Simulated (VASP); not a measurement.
VASP runs on HfO2 (space group Fm-3m) share one base input (LDA (Ceperley-Alder, Perdew-Zunger), plane waves, VASP's LDA PAW potentials (set 64)) and change the settings named in each case.

INCAR:
```
EDIFF=1E-6
LWAVE=.FALSE.
LREAL=.FALSE.   # projection in real space or not
SYSTEM=HfO2
SIGMA=0.02   # width (eV)
ISMEAR=-1   # Fermi-Dirac
ISIF=2   # forces and stress, cell fixed
LASPH=.TRUE.   # aspherical one-centre terms
LMAXMIX=6   # l cut-off of mixed one-centre charges
ENCUT=400   # plane-wave cut-off (eV)
PREC=Accurate
LCHARG=.FALSE.
ALGO=Normal   # blocked Davidson
NELM=100   # most electronic steps
```

**KPOINTS**
```
Automatic mesh
0
G
  6 6 6
0 0 0
```

**POSCAR**
```
HfO2
1
    0.0000000000     2.5563370000     2.5563370000
    2.5563370000     0.0000000000     2.5563370000
    2.5563370000     2.5563370000     0.0000000000
Hf O
1 2
Direct
  0.0000000000   0.0000000000   0.0000000000
  0.7500000000   0.7500000000   0.7500000000
  0.2500000000   0.2500000000   0.2500000000
```

POTCAR, in this order: Hf_pv O (LDA.64 set). Program: vasp_std.

Q: The input is changed, and against the base run the pressure increases by 6.23 GPa; the band gap increases by 2.58 eV. Which change was made?
A. AEXX = 0.25, GGA = PE, HFSCREEN = 0.2, ISYM = 3, LHFCALC = .TRUE., PRECFOCK = Fast, KPOINTS 3×3×3 Γ-centred mesh, POTCAR Hf_pv O (PBE.64 set)
B. EDIFF = 1E-09, ENCUT = 560, KPOINTS 9×9×9 Γ-centred mesh
C. EDIFF = 1E-04, ENCUT = 320, SIGMA = 0.136
D. AEXX = 0.2, AGGAC = 0.81, AGGAX = 0.72, ALDAC = 0.19, GGA = B3, HFRCUT = -1, ISYM = 3, LHFCALC = .TRUE., PRECFOCK = Fast, KPOINTS 4×4×4 Γ-centred mesh, POTCAR Hf_pv O (PBE.64 set)

A: A, AEXX = 0.25, GGA = PE, HFSCREEN = 0.2, ISYM = 3, LHFCALC = .TRUE., PRECFOCK = Fast, KPOINTS 3×3×3 Γ-centred mesh, POTCAR Hf_pv O (PBE.64 set)

At this cut-off the stress carries a Pulay error, which pulls relaxed volumes low. Unless said otherwise, spin-orbit coupling is left out, though it shifts the bands of the heavy elements here. Gaps are read on the run's mesh. The 3×3×3 mesh leaves out the X point, where LDA puts both band edges and which the base mesh includes, so part of the gap's increase comes from the mesh and not from the hybrid functional.

The structure comes from a computed database's HfO2 entry; how it stands against other phases isn't given here. The cell was not relaxed at this level.
